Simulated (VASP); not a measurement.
These are PBE GGA with spin-orbit coupling, VASP's PBE PAW potentials (set 64) (plane waves; VASP 6.6.1) values and carry that method's errors.

The input files of a VASP run:

File POSCAR:
```
Cd4Te4
6.6045360
  0.9999999569   0.0000000000   0.0000000000
  0.0000000000   0.9999999569   0.0000000000
  0.0000000000   0.0000000000   0.9999999569
Cd Te
4 4
direct
  0.0000000000   0.0000000000   0.0000000000
  0.5000000000   0.5000000000   0.0000000000
  0.5000000000   0.0000000000   0.5000000000
  0.0000000000   0.5000000000   0.5000000000
  0.2500000000   0.2500000000   0.2500000000
  0.7500000000   0.7500000000   0.2500000000
  0.7500000000   0.2500000000   0.7500000000
  0.2500000000   0.7500000000   0.7500000000
```

KPOINTS:
```
Automatic mesh
0
Gamma
4 4 4
0 0 0
```

**INCAR**
```
ALGO  =  Normal
EDIFF  =  1E-6
ENCUT  =  400
GGA  =  PE
GGA_COMPAT  =  .FALSE.
ISMEAR  =  0
LASPH  =  .TRUE.
LCHARG  =  .FALSE.
LMAXMIX  =  4
LREAL  =  .FALSE.
LSORBIT  =  .TRUE.
LWAVE  =  .TRUE.
MAGMOM  =  0 0 0 0 0 0 0 0 0 0 0 0 0 0 0 0 0 0 0 0 0 0 0 0
NELM  =  100
PREC  =  Accurate
SIGMA  =  0.05
SYSTEM  =  Cd4Te4
```

POTCAR, in this order: Cd Te (PBE.64 set). Program: vasp_ncl.

What VASP printed:

File OSZICAR:
```
       N       E                     dE             d eps       ncg     rms          rms(c)
DAV:   1     0.417699925631E+03    0.41770E+03   -0.27733E+04  1900   0.118E+03
DAV:   2     0.522580291153E+01   -0.41247E+03   -0.39982E+03  2128   0.310E+02
DAV:   3    -0.202103532941E+02   -0.25436E+02   -0.25252E+02  2166   0.769E+01
DAV:   4    -0.206885265226E+02   -0.47817E+00   -0.47725E+00  2144   0.923E+00
DAV:   5    -0.206962117809E+02   -0.76853E-02   -0.76829E-02  2096   0.127E+00    0.117E+01
DAV:   6    -0.197918835210E+02    0.90433E+00   -0.21404E+00  2006   0.105E+01    0.905E+00
DAV:   7    -0.197402401041E+02    0.51643E-01   -0.63283E-01  2028   0.302E+00    0.484E+00
DAV:   8    -0.197456253566E+02   -0.53853E-02   -0.40978E-02  2092   0.122E+00    0.148E+00
DAV:   9    -0.197432571100E+02    0.23682E-02   -0.75655E-03  1988   0.447E-01    0.680E-01
DAV:  10    -0.197439571445E+02   -0.70003E-03   -0.37705E-03  2048   0.259E-01    0.138E-01
DAV:  11    -0.197440405503E+02   -0.83406E-04   -0.93675E-05  2134   0.518E-02    0.690E-02
DAV:  12    -0.197441306264E+02   -0.90076E-04   -0.74128E-05  1976   0.398E-02    0.188E-02
DAV:  13    -0.197441583547E+02   -0.27728E-04   -0.18501E-05  2004   0.178E-02    0.102E-02
DAV:  14    -0.197441662287E+02   -0.78740E-05   -0.12956E-05  1772   0.126E-02    0.582E-03
DAV:  15    -0.197441663007E+02   -0.72023E-07   -0.36513E-07  1294   0.264E-03
   1 F= -.19744166E+02 E0= -.19744166E+02  d E =-.184038E-07  mag=     0.0000    -0.0000    -0.0000
```

### OUTCAR
```
------------------------ aborting loop because EDIFF is reached ----------------------------------------
  FORCE on cell =-STRESS in cart. coord.  units (eV):
  Direction    XX          YY          ZZ          XY          YZ          ZX
  --------------------------------------------------------------------------------------
  Total        0.1429413      0.1429413      0.1429413      0.0000000      0.0000000     -0.0000000
  in kB        0.7949528      0.7949528      0.7949528      0.0000000      0.0000000     -0.0000000
  external PRESSURE =       0.7949528 kB  Pullay stress =       0.0000000 kB
  volume of cell :      288.09
      direct lattice vectors                 reciprocal lattice vectors
     6.604535715  0.000000000  0.000000000     0.151411097  0.000000000  0.000000000
     0.000000000  6.604535715  0.000000000     0.000000000  0.151411097  0.000000000
     0.000000000  0.000000000  6.604535715     0.000000000  0.000000000  0.151411097
  FREE ENERGIE OF THE ION-ELECTRON SYSTEM (eV)
  ---------------------------------------------------
  free  energy   TOTEN  =       -19.7441663007 eV

  energy  without entropy=      -19.7441662823  energy(sigma->0) =      -19.74416629

 Ion:    1  E_soc:     -0.0594928

 Ion:    2  E_soc:     -0.0594928

 Ion:    3  E_soc:     -0.0594928

 Ion:    4  E_soc:     -0.0594928

 Ion:    5  E_soc:     -0.1978117

 Ion:    6  E_soc:     -0.1978117

 Ion:    7  E_soc:     -0.1978117

 Ion:    8  E_soc:     -0.1978117
```
(Selected blocks of OUTCAR.)

**OUTCAR**
```
 val. band max:        2.1186072618   @ k =   0.0000   0.0000   0.0000

 cond. band min:       2.4520894559   @ k =   0.0000   0.0000   0.0000


 Fermi energy:         2.2878475834

 k-point     1 :       0.0000    0.0000    0.0000
  band No.  band energies     occupation
      1      -9.0083      1.00000
      2      -9.0083      1.00000
      3      -8.5635      1.00000
      4      -8.5635      1.00000
      5      -8.5635      1.00000
      6      -8.5635      1.00000
      7      -8.5635      1.00000
      8      -8.5635      1.00000
      9      -6.5804      1.00000
     10      -6.5804      1.00000
     11      -6.5804      1.00000
     12      -6.5804      1.00000
     13      -6.5229      1.00000
     14      -6.5229      1.00000
     15      -6.5229      1.00000
     16      -6.5229      1.00000
     17      -6.5229      1.00000
     18      -6.5229      1.00000
     19      -6.3235      1.00000
     20      -6.3235      1.00000
     21      -6.3235      1.00000
     22      -6.3235      1.00000
     23      -6.3235      1.00000
     24      -6.3235      1.00000
     25      -6.0135      1.00000
     26      -6.0135      1.00000
     27      -5.8558      1.00000
     28      -5.8558      1.00000
     29      -5.8558      1.00000
     30      -5.8558      1.00000
     31      -5.8558      1.00000
     32      -5.8558      1.00000
     33      -5.8352      1.00000
     34      -5.8352      1.00000
     35      -5.8352      1.00000
     36      -5.8352      1.00000
     37      -5.8028      1.00000
     38      -5.8028      1.00000
     39      -5.8028      1.00000
     40      -5.8028      1.00000
     41      -5.8028      1.00000
     42      -5.8028      1.00000
     43      -5.4613      1.00000
     44      -5.4613      1.00000
     45      -5.4613      1.00000
     46      -5.4613      1.00000
     47      -5.4613      1.00000
     48      -5.4613      1.00000
     49      -2.2123      1.00000
     50      -2.2123      1.00000
     51      -2.2123      1.00000
...
```

The cell is a supercell.
